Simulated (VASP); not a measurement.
A 63-atom supercell of SiC (zinc blende) holds B on the C site with a neighbouring Si vacancy in charge state +1. It is relaxed twice with PBE, and each geometry then gets a single-point HSE06 energy: once without spin polarisation (0 μB, closed shell) and once with the total moment held at 2 μB. Level of theory: HSE06 screened hybrid, VASP's PBE PAW potentials (set 64) (plane waves; VASP 6.6.1). Numerical set-up: PREC = Normal, LREAL = Auto, ISYM = 0, NELECT = 250.0, EDIFF = 1E-5, 400 eV cut-off, 1×1×1 Γ-centred mesh, Gaussian smearing of 0.050 eV, potentials Si C B.

The cell is charged, with a uniform compensating background. The supercell is sampled at Γ alone, which is coarse: total energies, pressure and levels can be off, energies of defects by several tenths of an eV.

Task: Which spin state lies lower, and by how much?

Result: The state with 0 μB lies lower, by 0.45 eV.

The cell is a supercell with a defect, built from SiC (zinc blende). The cell's shape comes from a PBE relaxation.
